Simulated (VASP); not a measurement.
# CrClO (Pmmn) in VASP: single point with r2SCAN

Aim: the single point of CrClO with r2SCAN.

Program: VASP 6.6.1. These are calculated values, not measurements. Logs are shortened: lines on timing, memory, paths and dates and some standing lists are left out, and cuts for length are marked.

## 1. The cell of the first run

The structure is orthorhombic, space group Pmmn (No. 59). The conventional cell has a = 3.293 Å, b = 3.741 Å, c = 7.932 Å, α = 90.00°, β = 90.00°, γ = 90.00°. Within 2.5 Å of Cr (site symmetry mm2) lie 4 O at 1.87 to 2.18 Å and 2 Cl at 2.33 Å. Within 2.5 Å of O (site symmetry mm2) lie 4 Cr at 1.87 to 2.18 Å. Within 3.1 Å of Cl (site symmetry mm2) lie 2 Cr at 2.33 Å and 5 O at 3.05 to 3.08 Å.

## 2. Single point, r2SCAN

POSCAR

```
CrClO
1.0
    3.7414950800      0.0000000000      0.0000000000
    0.0000000000      7.9319692500      0.0000000000
    0.0000000000      0.0000000000      3.2925159900
Cr O Cl
2 2 2
Direct
    0.0000000000      0.0970000000      0.5000000000
    0.5000000000      0.9030000000      0.0000000000
    0.0000000000      0.9170000000      0.0000000000
    0.5000000000      0.0830000000      0.5000000000
    0.0000000000      0.3050000000      0.0000000000
    0.5000000000      0.6950000000      0.5000000000
```

INCAR.step1

```
SYSTEM = CrClO
PREC = Accurate
ENCUT = 660
ISMEAR = -1
SIGMA = 0.0721
LREAL = .FALSE.
LASPH = .TRUE.
NELM = 120
NBANDS = 36
GGA = PE
ALGO = Normal
EDIFF = 1E-5
LWAVE = .TRUE.
LCHARG = .FALSE.
GGA_COMPAT = .FALSE.
```

INCAR.step2

```
SYSTEM = CrClO
PREC = Accurate
ENCUT = 660
EDIFF = 1E-6
ISMEAR = -1
SIGMA = 0.0721
LREAL = .FALSE.
LASPH = .TRUE.
NELM = 120
ALGO = Normal
ISIF = 2
LWAVE = .FALSE.
LCHARG = .FALSE.
METAGGA = R2SCAN
LMIXTAU = .TRUE.
NBANDS = 36
ISTART = 1
GGA_COMPAT = .FALSE.
```

KPOINTS

```
regular mesh
0
G
  9 5 10
  0 0 0
```

Potentials or basis: VASP PAW PBE potentials, release 64 (Cr_sv, O, Cl).

Run with:

```sh
> cat potpaw_PBE.64/Cr_sv/POTCAR potpaw_PBE.64/O/POTCAR potpaw_PBE.64/Cl/POTCAR > POTCAR
> cp INCAR.step1 INCAR
> mpirun -np 1 vasp_std > vasp.out
> cp INCAR.step2 INCAR
> mpirun -np 1 vasp_std > vasp.out
```

OUTCAR:

```text
SYSTEM = CrClO
   PREC = Accurate
   ENCUT = 660
   EDIFF = 1E-6
   ISMEAR = -1
   LREAL = .FALSE.
   LASPH = .TRUE.
   NELM = 120
   ISIF = 2
   METAGGA = R2SCAN
   ISTART = 1

 ion  position               nearest neighbor table
   1  0.000  0.097  0.500-   4 1.87   4 1.87   3 2.18   3 2.18   5 2.33   5 2.33
   2  0.500  0.903  0.000-   3 1.87   3 1.87   4 2.18   4 2.18   6 2.33   6 2.33
   3  0.000  0.917  0.000-   2 1.87   2 1.87   1 2.18   1 2.18
   4  0.500  0.083  0.500-   1 1.87   1 1.87   2 2.18   2 2.18
   5  0.000  0.305  0.000-   1 2.33   1 2.33
   6  0.500  0.695  0.500-   2 2.33   2 2.33

  LATTYP: Found a simple orthorhombic cell.
 ALAT       =     3.2925159900
 B/A-ratio  =     1.1363635261
 C/A-ratio  =     2.4090905782

  Lattice vectors:

 A1 = (   0.0000000000,   0.0000000000,   3.2925159900)
 A2 = (   3.7414950800,   0.0000000000,   0.0000000000)
 A3 = (   0.0000000000,   7.9319692500,   0.0000000000)

Analysis of symmetry for initial positions (statically):
=====================================================================
 Subroutine PRICEL returns:
 Original cell was already a primitive cell.

 Routine SETGRP: Setting up the symmetry group for a
 simple orthorhombic supercell.

 Subroutine GETGRP returns: Found  8 space group operations
 (whereof  4 operations were pure point group operations)
 out of a pool of  8 trial point group operations.

The static configuration has the point symmetry C_2v.
 The point group associated with its full space group is D_2h.

Analysis of symmetry for dynamics (positions and initial velocities):
=====================================================================
 Subroutine PRICEL returns:
 Original cell was already a primitive cell.

 Routine SETGRP: Setting up the symmetry group for a
 simple orthorhombic supercell.

 Subroutine GETGRP returns: Found  8 space group operations
 (whereof  4 operations were pure point group operations)
 out of a pool of  8 trial point group operations.

The dynamic configuration has the point symmetry C_2v.
 The point group associated with its full space group is D_2h.

 Subroutine INISYM returns: Found  8 space group operations
 (whereof  4 operations are pure point group operations),
 and found     1 'primitive' translations

----------------------------------------------------------------------------------------

                                     Primitive cell

  volume of cell :      97.7134

  direct lattice vectors                    reciprocal lattice vectors
     3.741495080  0.000000000  0.000000000     0.267272836  0.000000000  0.000000000
     0.000000000  7.931969250  0.000000000     0.000000000  0.126072097  0.000000000
     0.000000000  0.000000000  3.292515990     0.000000000  0.000000000  0.303719102

  length of vectors
     3.741495080  7.931969250  3.292515990     0.267272836  0.126072097  0.303719102

  position of ions in fractional coordinates (direct lattice)
     0.000000000  0.097000000  0.500000000
     0.500000000  0.903000000  0.000000000
     0.000000000  0.917000000  0.000000000
     0.500000000  0.083000000  0.500000000
     0.000000000  0.305000000  0.000000000
     0.500000000  0.695000000  0.500000000

  ion indices of the primitive-cell ions
   primitive index   ion index
                 1           1
                 2           2
                 3           3
                 4           4
                 5           5
                 6           6

----------------------------------------------------------------------------------------

 KPOINTS: regular mesh

Automatic generation of k-mesh.
 Grid dimensions read from file:
 generate k-points for:    9    5   10

 Generating k-lattice:

  Cartesian coordinates                     Fractional coordinates (reciprocal lattice)
     0.029696982  0.000000000  0.000000000     0.111111111  0.000000000  0.000000000
     0.000000000  0.025214419  0.000000000     0.000000000  0.200000000  0.000000000
     0.000000000  0.000000000  0.030371910     0.000000000  0.000000000  0.100000000

  Length of vectors
     0.029696982  0.025214419  0.030371910

  Shift w.r.t. Gamma in fractional coordinates (k-lattice)
     0.000000000  0.000000000  0.000000000

 Subroutine IBZKPT returns following result:
 ===========================================

 Found     90 irreducible k-points:

 Following reciprocal coordinates:
            Coordinates               Weight
  0.000000  0.000000  0.000000      1.000000
  0.111111  0.000000  0.000000      2.000000
  0.222222  0.000000  0.000000      2.000000
  0.333333  0.000000  0.000000      2.000000
  0.444444  0.000000  0.000000      2.000000
  0.000000  0.200000  0.000000      2.000000
[... 16 lines left out ...]
  0.222222  0.200000  0.100000      8.000000
  0.333333  0.200000  0.100000      8.000000
 [... further k-points ...]
   k-points           NKPTS =     90   k-points in BZ     NKDIM =     90   number of bands    NBANDS=     36
   number of dos      NEDOS =    301   number of ions     NIONS =      6
   total plane-waves  NPLWV =  62720
   dimension x,y,z NGX =    32 NGY =   70 NGZ =   28
   dimension x,y,z NGXF=    64 NGYF=  140 NGZF=   56
   ions per type =               2   2   2
   NGX,Y,Z   is equivalent  to a cutoff of  14.22, 14.67, 14.14 a.u.
   NGXF,Y,Z  is equivalent  to a cutoff of  28.44, 29.34, 28.28 a.u.
 SYSTEM =  CrClO
   PREC   = accura    normal or accurate (medium, high low for compatibility)
   ISTART =      1    job   : 0-new  1-cont  2-samecut
   ICHARG =      0    charge: 1-file 2-atom 10-const
   ISPIN  =      1    spin polarized calculation?
   LNONCOLLINEAR =      F non collinear calculations
   LSORBIT =      F    spin-orbit coupling
   LASPH  =      T    aspherical Exc in radial PAW
   ENCUT  =  660.0 eV  48.51 Ry    6.96 a.u.   7.84 16.62  6.90*2*pi/ulx,y,z
   NELM   =    120;   NELMIN=  2; NELMDL=  0     # of ELM steps
   EDIFF  = 0.1E-05   stopping-criterion for ELM
   LREAL  =      F    real-space projection
   EDIFFG = 0.1E-04   stopping-criterion for IOM
   NSW    =      0    number of steps for IOM
   IBRION =     -1    ionic relax: 0-MD 1-quasi-New 2-CG
   NFREE  =      0    steps in history (QN), initial steepest desc. (CG)
   ISIF   =      2    stress and relaxation
   ISYM   =      2    0-nonsym 1-usesym 2-fastsym
   POTIM  = 0.5000    time-step for ionic-motion
   TEBEG  =    0.0;   TEEND  =   0.0 temperature during run
   PSTRESS=    0.0 pullay stress
   NELECT =      54.0000    total number of electrons
   NUPDOWN=      -1.0000    fix difference up-down
   EMIN   =  10.00;   EMAX   =-10.00  energy-range for DOS
   EFERMI =   0.00;   METHOD = LEGACY
   ISMEAR =    -1;   SIGMA  =   0.07  broadening in eV -4-tet -1-fermi 0-gaus
   EFERMI_NEDOS =   21; number of points for ismear=-14 and -15
   IALGO  =     38    algorithm
   IMIX   =      4    mixing-type and parameters
     AMIX     =   0.40;   BMIX     =  1.00
     AMIX_MAG =   1.60;   BMIX_MAG =  1.00
  volume/ion in A,a.u.               =      16.29       109.90
  Fermi-wavevector in a.u.,A,eV,Ry     =   1.343450  2.538752 24.556569  1.804857
  Thomas-Fermi vector in A             =   2.471523
   LORBIT       =      0    0 simple, 1 ext, 2 COOP (PROOUT), +10 PAW based schemes
   METAGGA = R2SCAN    functional components
   LHFCALC =     F    Hartree Fock is set to
   AEXX    =    0.0000 exact exchange contribution
   IVDW    =     0    specifies the selected vdW correction
   LEPSILON=     F    determine dielectric tensor
   LRPA    =     F    only Hartree local field effects (RPA)
 non-spin polarized calculation
  energy-cutoff  :      660.00
  volume of cell :       97.71
 maximum number of plane-waves:      3812
 NGX is ok and might be reduce to    32
   NGX = 15   NGY = 33   NGZ = 13

 number of electron      54.0000033 magnetization

 Free energy of the ion-electron system (eV)
  ---------------------------------------------------
  ext. energy  EPLUGINS =         0.00000000
  ---------------------------------------------------
  free energy    TOTEN  =       -61.92708919 eV

  energy without entropy =      -61.77546547  energy(sigma->0) =      -61.85127733

 E-fermi :   4.4974     XC(G=0): -10.2578

 val. band max:        4.4936454958   @ k =   0.0000   0.4000   0.4000
 cond. band min:       4.5017663132   @ k =   0.0000   0.4000   0.2000
 fundamental gap:      0.0081208174
 Fermi energy:         4.4973823400

 k-point     1 :       0.0000    0.0000    0.0000
  band No.  band energies     occupation
      1     -70.7672      2.00000
      2     -70.7434      2.00000
      3     -41.4239      2.00000
      4     -41.3350      2.00000
      5     -40.7229      2.00000
      6     -40.6672      2.00000
[... 28 lines left out ...]
     35       9.9055      0.00000
     36      12.0001      0.00000

 k-point     2 :       0.1111    0.0000    0.0000
  band No.  band energies     occupation
      1     -70.7664      2.00000
      2     -70.7441      2.00000
      3     -41.4247      2.00000
      4     -41.3412      2.00000
      5     -40.7207      2.00000
      6     -40.6647      2.00000
[... 28 lines left out ...]
     35      10.2501      0.00000
     36      12.2764      0.00000

 k-point     3 :       0.2222    0.0000    0.0000
  band No.  band energies     occupation
      1     -70.7642      2.00000
      2     -70.7460      2.00000
      3     -41.4255      2.00000
      4     -41.3579      2.00000
      5     -40.7148      2.00000
      6     -40.6653      2.00000
[... 28 lines left out ...]
     35      11.1366      0.00000
     36      12.2364      0.00000
[... 742 lines left out ...]
 k-point    23 :       0.2222    0.2000    0.1000
  band No.  band energies     occupation
      1     -70.7636      2.00000
      2     -70.7462      2.00000
      3     -41.4236      2.00000
      4     -41.3593      2.00000
      5     -40.7183      2.00000
      6     -40.6751      2.00000
[... 28 lines left out ...]
     35      11.3361      0.00000
     36      12.4215      0.00000

 k-point    24 :       0.3333    0.2000    0.1000
  band No.  band energies     occupation
      1     -70.7603      2.00000
      2     -70.7490      2.00000
      3     -41.4223      2.00000
      4     -41.3805      2.00000
      5     -40.7091      2.00000
      6     -40.6788      2.00000
[... 28 lines left out ...]
     35      11.9877      0.00000
     36      12.4403      0.00000

 [... further k-points ...]

------------------------ aborting loop because EDIFF is reached ----------------------------------------

  FORCE on cell =-STRESS in cart. coord.  units (eV):
  Direction    XX          YY          ZZ          XY          YZ          ZX
  --------------------------------------------------------------------------------------
  -------------------------------------------------------------------------------------
  Total       -4.4608916     -4.4625927     -4.6213255      0.0000000      0.0000000      0.0000000
  in kB      -73.1439081    -73.1717995    -75.7744938      0.0000000      0.0000000      0.0000000
  external PRESSURE =     -74.0300671 kB  Pullay stress =       0.0000000 kB

 VOLUME and BASIS-vectors are now :
 -----------------------------------------------------------------------------
  energy-cutoff  :      660.00
  volume of cell :       97.71
      direct lattice vectors                 reciprocal lattice vectors
     3.741495080  0.000000000  0.000000000     0.267272836  0.000000000  0.000000000
     0.000000000  7.931969250  0.000000000     0.000000000  0.126072097  0.000000000
     0.000000000  0.000000000  3.292515990     0.000000000  0.000000000  0.303719102

 POSITION                                       TOTAL-FORCE (eV/Angst)
 -----------------------------------------------------------------------------------
      0.00000      0.76940      1.64626         0.000000     -0.178037      0.000000
      1.87075      7.16257      0.00000         0.000000      0.178037      0.000000
      0.00000      7.27362      0.00000         0.000000      0.655193      0.000000
      1.87075      0.65835      1.64626         0.000000     -0.655193      0.000000
      0.00000      2.41925      0.00000         0.000000     -0.589892      0.000000
      1.87075      5.51272      1.64626         0.000000      0.589892      0.000000
 -----------------------------------------------------------------------------------
    total drift:                                0.000000      0.000000      0.000000

  FREE ENERGIE OF THE ION-ELECTRON SYSTEM (eV)
  ---------------------------------------------------
  free  energy   TOTEN  =       -61.9270891939 eV

  energy  without entropy=      -61.7754654735  energy(sigma->0) =      -61.85127733
```

It took 19 min on 1 thread of AMD EPYC 9R45 (Zen 5), shared host; peak memory 0.49 GiB.

Results:

```yaml
Free_energy: -61.9271 eV
Pressure: -7.4 GPa
Largest_force: 0.655 eV/Å
Band_gap_on_the_k_mesh: zero (bands 27 and 28 overlap by 0.83 eV)
```

Forces in eV/Å, atoms in the order of the input:
```
Cr   0.000 -0.178  0.000
Cr   0.000  0.178  0.000
O    0.000  0.655  0.000
O    0.000 -0.655  0.000
Cl   0.000 -0.590  0.000
Cl   0.000  0.590  0.000
```

Levels at points of the mesh, in eV from the Fermi level:
```csv
k point,band 25,band 26,band 27,band 28,band 29,band 30
"(0.00, 0.00, 0.00)",-1.30,-1.00,-0.37,-0.21,-0.13,0.12
"(0.00, 0.00, 0.50)",-1.06,-1.06,-0.08,-0.08,0.07,0.07
```

Caveat: the cell stands under tension; the PAW data sets were made with another functional, which shifts forces and pressure a little; the run has no spin polarisation; semilocal functionals often make such compounds metallic where correlation or magnetic order opens a gap, which also shifts bond lengths. Spin polarisation is off, so any magnetic state and its effect on volume and gap are missing.
